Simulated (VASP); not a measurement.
A run of VASP 6.6.1:

File POSCAR:

```
TaAlO3
1.0
    2.4399670000      1.4087160000      5.0076100000
   -2.4399670000      1.4087160000      5.0076100000
    0.0000000000     -2.8174320000      5.0076100000
Ta Al O
2 2 6
Direct
    0.6572300000      0.6572300000      0.6572300000
    0.3427700000      0.3427700000      0.3427700000
    0.8463930000      0.8463930000      0.8463930000
    0.1536070000      0.1536070000      0.1536070000
    0.9362760000      0.2233330000      0.5593570000
    0.5593570000      0.9362760000      0.2233330000
    0.2233330000      0.5593570000      0.9362760000
    0.0637240000      0.7766670000      0.4406430000
    0.4406430000      0.0637240000      0.7766670000
    0.7766670000      0.4406430000      0.0637240000
```

The input INCAR.step1:

```
ALGO     = Normal         # electronic algorithm
EDIFF    = 1E-8           # SCF threshold, eV
EDIFFG   = -0.002         # ionic threshold
ENCUT    = 520            # plane-wave cutoff, eV
GGA      = PE             # functional
IBRION   = 2              # ionic algorithm
ISIF     = 3              # what is computed and relaxed
ISMEAR   = 0              # smearing method
KPAR     = 8            
LASPH    = True           # aspherical terms in the spheres
LCHARG   = False          # write CHGCAR
LREAL    = False          # projectors in reciprocal space
LWAVE    = False          # write WAVECAR
NELM     = 60             # most SCF steps
NSW      = 40             # ionic steps
PREC     = Accurate       # precision mode
SIGMA    = 0.1            # smearing width, eV
```

INCAR.step2

```
ALGO     = Normal         # electronic algorithm
EDIFF    = 1E-8           # SCF threshold, eV
ENCUT    = 520            # plane-wave cutoff, eV
GGA      = PE             # functional
IBRION   = 6              # ionic algorithm
ISIF     = 2              # what is computed and relaxed
ISMEAR   = 0              # smearing method
KPAR     = 8            
LASPH    = True           # aspherical terms in the spheres
LCHARG   = False          # write CHGCAR
LREAL    = False          # projectors in reciprocal space
LWAVE    = False          # write WAVECAR
NELM     = 60             # most SCF steps
NFREE    = 2            
NSW      = 1              # ionic steps
POTIM    = 0.015          # step
PREC     = Accurate       # precision mode
SIGMA    = 0.1            # smearing width, eV
```

Contents of KPOINTS:

```
k-points
0
Gamma
  7 7 7
```

Potentials or basis: VASP PAW PBE potentials, release 64 (Ta_pv, Al, O).

Launch:

```bash
$ cat potpaw_PBE.64/Ta_pv/POTCAR potpaw_PBE.64/Al/POTCAR potpaw_PBE.64/O/POTCAR > POTCAR
$ cp INCAR.step1 INCAR
$ mpirun -np 8 vasp_std > vasp.out
$ cp CONTCAR POSCAR
$ cp INCAR.step2 INCAR
$ mpirun -np 8 vasp_std > vasp.out
```

Hardware: 8 MPI ranks on Intel(R) Xeon(R) Platinum 8488C (Sapphire Rapids), on a shared host.

Estimate the wall time of this run.

Run time: 27 min on 8 MPI ranks on Intel(R) Xeon(R) Platinum 8488C (Sapphire Rapids) (shared host), peak memory 1.1 GiB a rank. Counts: scf iterations 174, k points 60, ion steps 2.
